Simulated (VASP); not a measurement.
GaBAs2:

```
Ga B As
1.0
     2.63180    5.26359    2.63180
    -2.63180   -2.63180    5.26359
     5.26359   -5.26359    0.00000
Ga B As
4 4 8
Cartesian
  2.6318 -2.6318 0.0000
  5.2636 -2.6318 2.6318
  0.0000 0.0000 0.0000
  2.6318 0.0000 2.6318
  2.6318 -5.2636 2.6318
  0.0000 -2.6318 2.6318
  2.6318 -2.6318 5.2636
  0.0000 0.0000 5.2636
  3.9477 -3.9477 1.3159
  1.3159 -1.3159 1.3159
  1.3159 -3.9477 3.9477
  3.9477 -1.3159 3.9477
  3.9477 -3.9477 6.5795
  -1.3159 -1.3159 3.9477
  1.3159 1.3159 3.9477
  1.3159 -1.3159 6.5795
```

The cell comes from a database or a generator and needn't be the stable form of this composition.

- Program: VASP 6.6.1
- Task: relaxation of cell and atoms
- Functional: PBEsol
- Potentials or basis: VASP PAW PBE potentials, release 64 (Ga_d, B, As)
- Cutoff: 600 eV
- k mesh: 4 × 4 × 4
- Occupations: gaussian, width 0.02 eV
- Spin: no spin polarisation

At the start: pressure 1.5 GPa; volume 18.23 Å³/atom.

**Question.** How do energy, volume and symmetry change on relaxing?

**Answer.** Over 23 steps the energy falls by 225.1 meV/atom and the volume is 17.71 Å³/atom (-2.9 %); space group Cm (No. 8, to 0.05 Å).

Step by step:
| step | energy change (eV) | largest force (eV/Å) | pressure (GPa) | volume (Å³) |
| --- | --- | --- | --- | --- |
| 1 | 0.0000 | 3.6160 | 1.51 | 291.66 |
| 2 | -2.7445 | 1.3562 | -3.79 | 298.97 |
| 3 | -2.9218 | 0.9737 | -4.77 | 301.42 |
| 4 | -3.3906 | 0.9886 | 2.34 | 277.80 |
| 5 | -3.4159 | 0.8580 | 0.87 | 281.87 |
| 6 | -3.5629 | 0.3156 | 0.51 | 282.04 |
| 7 | -3.5654 | 0.3176 | 0.48 | 282.06 |
| 8 | -3.5805 | 0.2633 | -0.37 | 284.37 |
| 9 | -3.5816 | 0.2113 | -0.20 | 283.89 |
| 10 | -3.5899 | 0.1619 | -0.09 | 283.55 |
| 11 | -3.5946 | 0.1051 | 0.08 | 283.06 |
| 12 | -3.5984 | 0.0595 | 0.00 | 283.30 |
| 13 | -3.5984 | 0.0556 | 0.00 | 283.29 |
| 14 | -3.5993 | 0.0559 | -0.02 | 283.39 |
| 15 | -3.5994 | 0.0488 | -0.02 | 283.38 |
| 16 | -3.5999 | 0.0355 | 0.00 | 283.32 |
| 17 | -3.6001 | 0.0459 | 0.02 | 283.27 |
| 18 | -3.6006 | 0.0331 | 0.00 | 283.30 |
| 19 | -3.6008 | 0.0287 | -0.02 | 283.35 |
| 20 | -3.6008 | 0.0333 | -0.03 | 283.36 |
| 21 | -3.6010 | 0.0256 | 0.02 | 283.23 |
| 22 | -3.6010 | 0.0131 | 0.01 | 283.27 |
| 23 | -3.6011 | 0.0058 | 0.00 | 283.30 |

Final structure:
```
CELL_PARAMETERS angstrom
2.57485 5.15755 2.61241
-2.61142 -2.61142 5.32773
5.16594 -5.16573 0.00012
ATOMIC_POSITIONS crystal
Ga 0.99186 0.99369 0.49795
Ga 0.50831 0.25392 0.87708
Ga 0.99186 0.99369 0.99795
Ga 0.50831 0.25392 0.37708
B 0.00939 0.51469 0.75236
B 0.00939 0.51469 0.25236
B 0.49268 0.73100 0.62320
B 0.49268 0.73100 0.12320
As 0.10721 0.22251 0.77678
As 0.10721 0.22251 0.27678
As 0.14232 0.66576 0.53558
As 0.65917 0.47074 0.66477
As 0.58906 0.89770 0.89728
As 0.14232 0.66576 0.03558
As 0.65917 0.47074 0.16477
As 0.58906 0.89770 0.39728
```

Caveat: the PAW data sets were made with another functional, which shifts forces and pressure a little.

Timing: the PBEsol cell relaxation behind this (16 atoms in its input) took 38 min (wall time) on 8 MPI ranks of Intel Xeon 6975P-C (Granite Rapids). Command: `mpirun -np 8 vasp_std > vasp.out`. The host was shared with other jobs, which can slow a run.
